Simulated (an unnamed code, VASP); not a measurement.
# Cross-check of Ga2TeS (Ga2STe bilayer, AB) between VASP and the unnamed code, part 2 of 2

Wanted: the spread between two codes on one cell, functional and k mesh. The cell is taken from a series of runs on this material, whose earlier steps may have relaxed, scaled, displaced or heated it; both programs get it as it stands.

VASP 6.6.1 and the unnamed code.

So far: Starting point; the unnamed code: single point, PBE with D3(BJ); VASP: single point, PBE with D3(BJ).

## 3. VASP: single point, PBE with D3(BJ) (continued)

Level of this step: PBE with D3(BJ); plane waves and PAW (Te, Ga_d, S) (VASP).

Numbers of over 12 decimals in the logs are rounded to 6 here.

From OUTCAR (step 3):

```text
ion  position               nearest neighbor table
   1  0.333  0.667  0.293-   3 2.62   3 2.62   3 2.62
   2  0.667  0.333  0.551-   5 2.62   5 2.62   5 2.62
   3  0.000  0.000  0.338-   4 2.44   1 2.62   1 2.62   1 2.62
   4  0.000  0.000  0.417-   7 2.42   7 2.42   7 2.42   3 2.44
   5  0.333  0.667  0.596-   6 2.44   2 2.62   2 2.62   2 2.62
   6  0.333  0.667  0.676-   8 2.42   8 2.42   8 2.42   5 2.44
   7  0.333  0.667  0.449-   4 2.42   4 2.42   4 2.42
   8  0.667  0.333  0.707-   6 2.42   6 2.42   6 2.42

  LATTYP: Found a hexagonal cell.
 ALAT       =     3.8497248207
 C/A-ratio  =     7.9858591303

 Subroutine GETGRP returns: Found  6 space group operations
 (whereof  6 operations were pure point group operations)

The static configuration has the point symmetry C_3v.

 Found     19 irreducible k-points:

   k-points           NKPTS =     19   k-points in BZ     NKDIM =     19   number of bands    NBANDS=     47

   dimension x,y,z NGX =    28 NGY =   28 NGZ =  210
   dimension x,y,z NGXF=    56 NGYF=   56 NGZF=  420

   ENCUT  =  400.0 eV  29.40 Ry    5.42 a.u.   6.28  6.28 50.13*2*pi/ulx,y,z

   NELECT =      76.0000    total number of electrons

 k-points in reciprocal lattice and weights: Automatic mesh
   0.00000000  0.00000000  0.00000000       0.007
   0.08333333  0.00000000  0.00000000       0.042
   0.16666667  0.00000000  0.00000000       0.042
   0.25000000  0.00000000  0.00000000       0.042
   0.33333333  0.00000000  0.00000000       0.042
   0.41666667  0.00000000  0.00000000       0.042
   0.50000000  0.00000000  0.00000000       0.021
   0.08333333  0.08333333  0.00000000       0.042
   0.16666667  0.08333333  0.00000000       0.083
[...]
0.33333333  0.25000000  0.00000000       0.083
   0.33333333  0.33333333  0.00000000       0.014

 dipolmoment           0.000000      0.000000      0.074864 electrons x Angstroem

 average (electrostatic) potential at core
       1 -94.5349       2 -94.0846       3 -70.6872       4 -71.1189       5 -70.2184
       6 -70.6184       7 -92.2667       8 -91.7294

 E-fermi :   0.2225

 k-point     1 :       0.0000    0.0000    0.0000
  band No.  band energies     occupation
    ...
     34      -0.5687      2.00000
     35      -0.4325      2.00000
     36      -0.4325      2.00000
     37       0.0082      1.99950
     38       0.0082      1.99950
     39       0.4188      0.00101
     40       1.1327      0.00000
     41       2.5092      0.00000
     42       3.0856      0.00000
     43       3.2678      0.00000
    ...

 k-point     2 :       0.0833    0.0000    0.0000
  band No.  band energies     occupation
    ...
     34      -1.1274      2.00000
     35      -0.6094      2.00000
     36      -0.5938      2.00000
     37      -0.4751      2.00000
     38      -0.1516      2.00000
     39       0.7917      0.00000
     40       1.4168      0.00000
     41       2.7845      0.00000
     42       3.1646      0.00000
     43       3.2985      0.00000
    ...

 k-point     3 :       0.1667    0.0000    0.0000
  band No.  band energies     occupation
    ...
     34      -1.9231      2.00000
     35      -1.1341      2.00000
     36      -0.9707      2.00000
     37      -0.5258      2.00000
     38      -0.5233      2.00000
     39       1.3258      0.00000
     40       1.8736      0.00000
     41       2.2786      0.00000
     42       2.7824      0.00000
     43       3.5623      0.00000
    ...

 Edisp (eV)   -2.09492

  Total      -0.16991    -0.16991    -0.10139     0.00000     0.00000     0.00000
  in kB      -0.68989    -0.68989    -0.41167     0.00000     0.00000     0.00000
  external pressure =       -0.60 kB  Pullay stress =        0.00 kB

  energy-cutoff  :      400.00
  volume of cell :      394.59
      direct lattice vectors                 reciprocal lattice vectors
     3.849724821  0.000000000  0.000000000     0.259758826  0.149971828  0.000000000
    -1.924862410  3.333959492  0.000000000     0.000000000  0.299943656  0.000000000
     0.000000000  0.000000000 30.743360108     0.000000000  0.000000000  0.032527349

 POSITION                                       TOTAL-FORCE (eV/Angst)
 -----------------------------------------------------------------------------------
     -0.00000      2.22264      9.00000         0.000000     -0.000000     -0.028077
      1.92486      1.11132     16.95012         0.000000     -0.000000     -0.027300
      0.00000      0.00000     10.38472        -0.000000     -0.000000      0.022917
      0.00000      0.00000     12.82762         0.000000      0.000000     -0.011757
     -0.00000      2.22264     18.33281        -0.000000     -0.000000      0.021015
     -0.00000      2.22264     20.77733         0.000000     -0.000000     -0.009319
     -0.00000      2.22264     13.79397         0.000000     -0.000000      0.016179
      1.92486      1.11132     21.74336         0.000000     -0.000000      0.016344
 -----------------------------------------------------------------------------------
    total drift:                                0.000001     -0.000001     -0.000130

  FREE ENERGIE OF THE ION-ELECTRON SYSTEM (eV)
  ---------------------------------------------------
  free  energy   TOTEN  =       -31.6437562943 eV

  energy  without entropy=      -31.6437530498  energy(sigma->0) =      -31.64375467

 vacuum level on the upper side and lower side of the slab         5.379         4.323

 total charge
# of ion       s       p       d       tot
------------------------------------------
    1        1.382   2.033   0.036   3.451
    2        1.384   2.031   0.037   3.452
    3        0.920   0.775   9.977  11.671
    4        0.882   0.672   9.996  11.550
    5        0.921   0.775   9.977  11.673
    6        0.881   0.669   9.996  11.547
    7        1.347   2.338   0.000   3.685
    8        1.344   2.341   0.000   3.685
--------------------------------------------------
tot          9.060  11.635  40.019  60.714

[... 3 further parts left out ...]
```

## 4. Comparison

Known differences besides the potentials themselves: the data sets hold 96 valence electrons in the unnamed code (on its default PAW (the set named soft_2) files) and 76 in VASP; the cutoff is 420 eV in the unnamed code and 400 eV in VASP. Total energies have different zeros and are not compared.

Compared:

```tsv
quantity	unnamed code	VASP	difference
gap on the k mesh (eV)	0.399	0.411	-0.011
```

A gap on the mesh is an upper bound, since the band edges may lie between its points. Where the cell holds vacuum, a pressure given here is an average over it and none of the material.

## 5. Results

```
difference in gap on the k mesh (single point, PBE with D3(BJ)) : -0.011 eV
```

In words: The difference in gap on the k mesh is -0.011 eV (single point, PBE with D3(BJ)), within the 0.08 eV picked in this series as the mark of a large difference. The data sets hold unlike numbers of valence electrons (96 in the unnamed code and 76 in VASP), so part of the differences may come from the potentials. How closely two codes agree says nothing of how well the functional describes the real material.

Wall times of the underlying runs (Ga2TeS, 8 atoms, k-mesh 12×12×1), on shared hosts:

| program | run | level | cutoff | hardware | wall time |
| --- | --- | --- | --- | --- | --- |
| VASP | SCF | PBE+D3(BJ) | 400 eV | 2 MPI ranks of AMD EPYC 7R13 (Zen 3) | not given |
| unnamed code | SCF, bands and DOS | PBE-D3(BJ) | 420 eV | 4 threads of Intel Xeon Platinum 8488C (Sapphire Rapids) | 34 s |

[Lines on the potential files, build, host, timing and source positions are cut from VASP's logs without a mark.]

[Logs are printed without paths, hosts, clocks, repeated set-up lines and the standing remarks that a program may print on its own settings, such as how far it seeks lower states.]

[Hosts, paths, dates, database ids (printed as entryN), source tags and the programs' standing remarks are cut or masked in the printed files.]

[VASP runs that did not converge can be left out without a line of their own.]
